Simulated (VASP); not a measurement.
# Gd2SO2 (P-3m1) in VASP: single point with PBEsol

Aim: the single point of Gd2SO2 with PBEsol.

Everything below comes from runs of VASP 6.6.1. Logs are shortened: lines on timing, memory, paths and dates and some standing lists are left out, and cuts for length are marked.

### 1 The cell of the first run

Symmetry: P-3m1, No. 164, trigonal system. The conventional cell has a = 3.874 Å, b = 3.874 Å, c = 6.598 Å, α = 90.00°, β = 90.00°, γ = 120.00°. Within 3.1 Å of Gd (site symmetry 3m) lie 4 O at 2.31 Å and 3 S at 2.90 Å. Within 3.1 Å of O (site symmetry 3m) lie 4 Gd at 2.31 Å and 3 O at 2.82 Å. Within 3.9 Å of S (site symmetry -3m) lie 6 Gd at 2.90 Å and 6 O at 3.31 Å and 6 S at 3.87 Å.

### 2 Single point, PBEsol, collinear spin, ferromagnetic start

File INCAR:

```
SYSTEM = Gd2SO2
PREC     = Accurate       ! precision mode
ENCUT    = 520            ! plane-wave cutoff, eV
EDIFF    = 1E-6           ! SCF threshold, eV
ISMEAR   = 0              ! smearing method
SIGMA    = 0.05           ! smearing width, eV
LREAL    = .FALSE.        ! projectors in reciprocal space
LASPH    = .TRUE.         ! aspherical terms in the spheres
NELM     = 150            ! most SCF steps
ALGO     = Normal         ! electronic algorithm
ISIF     = 2              ! what is computed and relaxed
LWAVE    = .FALSE.        ! write WAVECAR
LCHARG   = .FALSE.        ! write CHGCAR
ISPIN    = 2              ! spin polarisation
MAGMOM   = 6.79 6.79 0.01 0.01 0.01 ! initial moments
LORBIT   = 11             ! projections on sites
LMAXMIX  = 6              ! l up to which the mixer works
GGA      = PS             ! functional
NBANDS   = 39             ! bands
```

File KPOINTS:

```
Automatic mesh
0
G
  6 6 3
  0 0 0
```

File POSCAR:

```
Gd2SO2
1.0
    3.8735225400      0.0000000000      0.0000000000
   -1.9367612700      3.3545689200      0.0000000000
    0.0000000000      0.0000000000      6.5975458700
Gd O S
2 2 1
Direct
    0.3333333333      0.6666666667      0.2800000000
    0.6666666667      0.3333333333      0.7200000000
    0.3333333333      0.6666666667      0.6300000000
    0.6666666667      0.3333333333      0.3700000000
    0.0000000000      0.0000000000      0.0000000000
```

Potentials or basis: VASP PAW PBE potentials, release 64 (Gd, O, S).

Command:

```bash
$ cat potpaw_PBE.64/Gd/POTCAR potpaw_PBE.64/O/POTCAR potpaw_PBE.64/S/POTCAR > POTCAR
$ mpirun -np 1 vasp_std > vasp.out
```

OUTCAR:

```text
SYSTEM = Gd2SO2
   PREC = Accurate
   ENCUT = 520
   EDIFF = 1E-6
   ISMEAR = 0
   LREAL = .FALSE.
   LASPH = .TRUE.
   NELM = 150
   ISIF = 2
   ISPIN = 2
   LORBIT = 11
   GGA = PS

 ion  position               nearest neighbor table
   1  0.333  0.667  0.280-   3 2.31   4 2.31   4 2.31   4 2.31   5 2.90   5 2.90   5 2.90
   2  0.667  0.333  0.720-   4 2.31   3 2.31   3 2.31   3 2.31   5 2.90   5 2.90   5 2.90
   3  0.333  0.667  0.630-   1 2.31   2 2.31   2 2.31   2 2.31
   4  0.667  0.333  0.370-   2 2.31   1 2.31   1 2.31   1 2.31
   5  0.000  0.000  0.000-   1 2.90   2 2.90   2 2.90   1 2.90   2 2.90   1 2.90

  LATTYP: Found a hexagonal cell.
 ALAT       =     3.8735225400
 C/A-ratio  =     1.7032418947

  Lattice vectors:

 A1 = (   3.8735225400,   0.0000000000,   0.0000000000)
 A2 = (  -1.9367612700,   3.3545689200,   0.0000000000)
 A3 = (   0.0000000000,   0.0000000000,   6.5975458700)

Analysis of symmetry for initial positions (statically):
=====================================================================
 Subroutine PRICEL returns:
 Original cell was already a primitive cell.

 Routine SETGRP: Setting up the symmetry group for a
 hexagonal supercell.

 Subroutine GETGRP returns: Found 12 space group operations
 (whereof 12 operations were pure point group operations)
 out of a pool of 24 trial point group operations.

The static configuration has the point symmetry D_3d.

Analysis of symmetry for dynamics (positions and initial velocities):
=====================================================================
 Subroutine PRICEL returns:
 Original cell was already a primitive cell.

 Routine SETGRP: Setting up the symmetry group for a
 hexagonal supercell.

 Subroutine GETGRP returns: Found 12 space group operations
 (whereof 12 operations were pure point group operations)
 out of a pool of 24 trial point group operations.

The dynamic configuration has the point symmetry D_3d.

Analysis of structural, dynamic, and magnetic symmetry:
=====================================================================
 Subroutine PRICEL returns:
 Original cell was already a primitive cell.

 Routine SETGRP: Setting up the symmetry group for a
 hexagonal supercell.

 Subroutine GETGRP returns: Found 12 space group operations
 (whereof 12 operations were pure point group operations)
 out of a pool of 24 trial point group operations.

The overall configuration has the point symmetry D_3d.

 Subroutine INISYM returns: Found 12 space group operations
 (whereof 12 operations are pure point group operations),
 and found     1 'primitive' translations

----------------------------------------------------------------------------------------

                                     Primitive cell

  volume of cell :      85.7285

  direct lattice vectors                    reciprocal lattice vectors
     3.873522540  0.000000000  0.000000000     0.258162948  0.149050448  0.000000000
    -1.936761270  3.354568920  0.000000000     0.000000000  0.298100896  0.000000000
     0.000000000  0.000000000  6.597545870     0.000000000  0.000000000  0.151571512

  length of vectors
     3.873522540  3.873522538  6.597545870     0.298100896  0.298100896  0.151571512

  position of ions in fractional coordinates (direct lattice)
     0.333333333  0.666666667  0.280000000
     0.666666667  0.333333333  0.720000000
     0.333333333  0.666666667  0.630000000
     0.666666667  0.333333333  0.370000000
     0.000000000  0.000000000  0.000000000

  ion indices of the primitive-cell ions
   primitive index   ion index
                 1           1
                 2           2
                 3           3
                 4           4
                 5           5

----------------------------------------------------------------------------------------

 KPOINTS: Automatic mesh

Automatic generation of k-mesh.
 Grid dimensions read from file:
 generate k-points for:    6    6    3

 Generating k-lattice:

  Cartesian coordinates                     Fractional coordinates (reciprocal lattice)
     0.043027158  0.024841741  0.000000000     0.166666667  0.000000000  0.000000000
     0.000000000  0.049683483  0.000000000     0.000000000  0.166666667  0.000000000
     0.000000000  0.000000000  0.050523837     0.000000000  0.000000000  0.333333333

  Length of vectors
     0.049683483  0.049683483  0.050523837

  Shift w.r.t. Gamma in fractional coordinates (k-lattice)
     0.000000000  0.000000000  0.000000000

 Subroutine IBZKPT returns following result:
 ===========================================

 Found     17 irreducible k-points:

 Following reciprocal coordinates:
            Coordinates               Weight
  0.000000  0.000000  0.000000      1.000000
  0.166667  0.000000  0.000000      6.000000
  0.333333  0.000000  0.000000      6.000000
  0.500000  0.000000  0.000000      3.000000
  0.166667  0.166667  0.000000      6.000000
  0.333333  0.166667  0.000000     12.000000
[... 9 lines left out ...]
 -0.166667  0.500000  0.333333     12.000000
  0.333333  0.333333  0.333333      4.000000
   k-points           NKPTS =     17   k-points in BZ     NKDIM =     17   number of bands    NBANDS=     39
   number of dos      NEDOS =    301   number of ions     NIONS =      5
   total plane-waves  NPLWV =  45000
   dimension x,y,z NGX =    30 NGY =   30 NGZ =   50
   dimension x,y,z NGXF=    60 NGYF=   60 NGZF=  100
   ions per type =               2   2   1
   NGX,Y,Z   is equivalent  to a cutoff of  12.88, 12.88, 12.60 a.u.
   NGXF,Y,Z  is equivalent  to a cutoff of  25.75, 25.75, 25.20 a.u.
 SYSTEM =  Gd2SO2
   PREC   = accura    normal or accurate (medium, high low for compatibility)
   ISTART =      0    job   : 0-new  1-cont  2-samecut
   ICHARG =      2    charge: 1-file 2-atom 10-const
   ISPIN  =      2    spin polarized calculation?
   LNONCOLLINEAR =      F non collinear calculations
   LSORBIT =      F    spin-orbit coupling
   LASPH  =      T    aspherical Exc in radial PAW
   ENCUT  =  520.0 eV  38.22 Ry    6.18 a.u.   7.20  7.20 12.27*2*pi/ulx,y,z
   NELM   =    150;   NELMIN=  2; NELMDL= -5     # of ELM steps
   EDIFF  = 0.1E-05   stopping-criterion for ELM
   LREAL  =      F    real-space projection
[... 7 lines left out ...]
   TEBEG  =    0.0;   TEEND  =   0.0 temperature during run
   PSTRESS=    0.0 pullay stress
   NELECT =      54.0000    total number of electrons
   NUPDOWN=      -1.0000    fix difference up-down
   EMIN   =  10.00;   EMAX   =-10.00  energy-range for DOS
   EFERMI =   0.00;   METHOD = LEGACY
   ISMEAR =     0;   SIGMA  =   0.05  broadening in eV -4-tet -1-fermi 0-gaus
   EFERMI_NEDOS =   21; number of points for ismear=-14 and -15
   IALGO  =     38    algorithm
   IMIX   =      4    mixing-type and parameters
     AMIX     =   0.40;   BMIX     =  1.00
     AMIX_MAG =   1.60;   BMIX_MAG =  1.00
  volume/ion in A,a.u.               =      17.15       115.70
  Fermi-wavevector in a.u.,A,eV,Ry     =   1.403345  2.651937 26.794990  1.969376
  Thomas-Fermi vector in A             =   2.526016
   LORBIT       =     11    0 simple, 1 ext, 2 COOP (PROOUT), +10 PAW based schemes
   GGA     = PS    functional components
   LHFCALC =     F    Hartree Fock is set to
   AEXX    =    0.0000 exact exchange contribution
   IVDW    =     0    specifies the selected vdW correction
   LEPSILON=     F    determine dielectric tensor
   LRPA    =     F    only Hartree local field effects (RPA)
 spin polarized calculation
 Gauss-broadening in eV      SIGMA  =   0.05
  energy-cutoff  :      520.00
  volume of cell :       85.73
 maximum number of plane-waves:      2337
 NGX is ok and might be reduce to    30
   NGX = 15   NGY = 15   NGZ = 25

 number of electron      53.9999984 magnetization      14.0002523

 Free energy of the ion-electron system (eV)
  ---------------------------------------------------
  ext. energy  EPLUGINS =         0.00000000
  ---------------------------------------------------
  free energy    TOTEN  =       -54.95501244 eV

  energy without entropy =      -54.95501244  energy(sigma->0) =      -54.95501244

 E-fermi :   3.1129     XC(G=0): -10.9323

 val. band max:        2.8013558263   @ k =   0.0000   0.0000   0.3333
 cond. band min:       4.8878023836   @ k =   0.0000   0.0000   0.0000
 fundamental gap:      2.0864465573
 Fermi energy:         3.1128910561

 spin component 1

 k-point     1 :       0.0000    0.0000    0.0000
  band No.  band energies     occupation
      1     -40.3866      1.00000
      2     -40.3479      1.00000
      3     -18.4788      1.00000
      4     -17.7224      1.00000
      5     -17.7224      1.00000
      6     -17.6412      1.00000
[... 31 lines left out ...]
     38       7.3010      0.00000
     39       8.6275      0.00000
[... 670 lines left out ...]
     38       8.3912      0.00000
     39       9.1979      0.00000
 Fermi energy:         3.1128910561

 spin component 2

 k-point     1 :       0.0000    0.0000    0.0000
  band No.  band energies     occupation
      1     -37.3112      1.00000
      2     -37.2576      1.00000
      3     -16.8202      1.00000
      4     -15.5590      1.00000
      5     -15.5590      1.00000
      6     -15.4714      1.00000
[... 31 lines left out ...]
     38       7.6980      0.00000
     39       9.4823      0.00000
[... 670 lines left out ...]
     38       9.1366      0.00000
     39       9.9916      0.00000

------------------------ aborting loop because EDIFF is reached ----------------------------------------

  FORCE on cell =-STRESS in cart. coord.  units (eV):
  Direction    XX          YY          ZZ          XY          YZ          ZX
  --------------------------------------------------------------------------------------
  -------------------------------------------------------------------------------------
  Total       -2.1580479     -2.1580479     -1.2983846      0.0000000     -0.0000000      0.0000000
  in kB      -40.3316911    -40.3316911    -24.2654705      0.0000000     -0.0000000      0.0000000
  external PRESSURE =     -34.9762843 kB  Pullay stress =       0.0000000 kB

 VOLUME and BASIS-vectors are now :
 -----------------------------------------------------------------------------
  energy-cutoff  :      520.00
  volume of cell :       85.73
      direct lattice vectors                 reciprocal lattice vectors
     3.873522540  0.000000000  0.000000000     0.258162948  0.149050448  0.000000000
    -1.936761270  3.354568920  0.000000000     0.000000000  0.298100896  0.000000000
     0.000000000  0.000000000  6.597545870     0.000000000  0.000000000  0.151571512

 POSITION                                       TOTAL-FORCE (eV/Angst)
 -----------------------------------------------------------------------------------
     -0.00000      2.23638      1.84731         0.000000      0.000000      0.226944
      1.93676      1.11819      4.75023         0.000000      0.000000     -0.226944
     -0.00000      2.23638      4.15645         0.000000      0.000000     -0.004878
      1.93676      1.11819      2.44109        -0.000000     -0.000000      0.004878
      0.00000      0.00000      0.00000        -0.000000      0.000000      0.000000
 -----------------------------------------------------------------------------------
    total drift:                               -0.000000      0.000000      0.000000

  FREE ENERGIE OF THE ION-ELECTRON SYSTEM (eV)
  ---------------------------------------------------
  free  energy   TOTEN  =       -54.9550124369 eV

  energy  without entropy=      -54.9550124369  energy(sigma->0) =      -54.95501244

 total charge

# of ion       s       p       d       f       tot
--------------------------------------------------
    1        2.024   5.632   0.473   7.030  15.159
    2        2.024   5.632   0.473   7.030  15.159
    3        1.557   3.450   0.000   0.000   5.006
    4        1.557   3.450   0.000   0.000   5.006
    5        1.310   2.459   0.000   0.000   3.770
--------------------------------------------------
tot          8.472  20.622   0.946  14.059  44.099

 magnetization (x)

# of ion       s       p       d       f       tot
--------------------------------------------------
    1       -0.005  -0.075   0.043   6.816   6.780
    2       -0.005  -0.075   0.043   6.816   6.780
    3       -0.002   0.003   0.000   0.000   0.001
    4       -0.002   0.003   0.000   0.000   0.001
    5       -0.001  -0.000   0.000   0.000  -0.002
--------------------------------------------------
tot         -0.014  -0.145   0.087  13.632  13.560
```

It took 5.6 min on 1 thread of Intel Xeon Platinum 8259CL at 2.50GHz (Skylake/Cascade Lake), shared host; peak memory 0.29 GiB.

Results:

```
Free energy                                           : -54.9550 eV
Pressure                                              : -3.5 GPa
Largest force                                         : 0.227 eV/Å
Band gap on the k mesh                                : 2.09 eV (least direct gap 2.17 eV)
Net moment                                            : 14.00 μB per cell
Site moments                                          : Gd +6.78; O +0.00; S -0.00 μB
Valence electrons inside the program's atomic spheres : Gd 15.16; O 5.01; S 3.77
```

Forces in eV/Å, atoms in the order of the input:
```
Gd   0.000  0.000  0.227
Gd   0.000  0.000 -0.227
O    0.000  0.000 -0.005
O    0.000  0.000  0.005
S    0.000  0.000  0.000
```

Stress tensor (GPa, compression positive):
```
-4.03  0.00  0.00
 0.00 -4.03  0.00
 0.00  0.00 -2.43
```

Levels at points of the mesh, in eV from the valence-band top:
Spin up:
```csv
k point,band 31,band 32,band 33,band 34,band 35,band 36,band 37,band 38
"(0.00, 0.00, 0.00)",-2.09,-0.21,-0.08,-0.08,3.12,3.99,3.99,4.50
"(0.50, 0.00, 0.00)",-1.37,-1.25,-0.93,-0.82,3.16,5.04,5.52,5.54
```
Spin down:
```
           k point  band 17  band 18  band 19  band 20  band 21  band 22  band 23  band 24
(0.00, 0.00, 0.00)    -2.91    -0.53    -0.38    -0.38     2.09     2.53     2.53     2.54
(0.50, 0.00, 0.00)    -1.77    -1.61    -1.13    -1.04     2.29     2.41     2.50     2.57
```

Caveat: the cell stands under tension; the PAW data sets were made with another functional, which shifts forces and pressure a little; spin-orbit coupling is left out, which moves the levels of the heavy elements; an odd mesh through Γ misses points on the zone boundary, where band edges can lie; semilocal functionals describe open f shells poorly, which spoils levels, moments and volumes. The state reached can hang on the start; a lower one may exist.
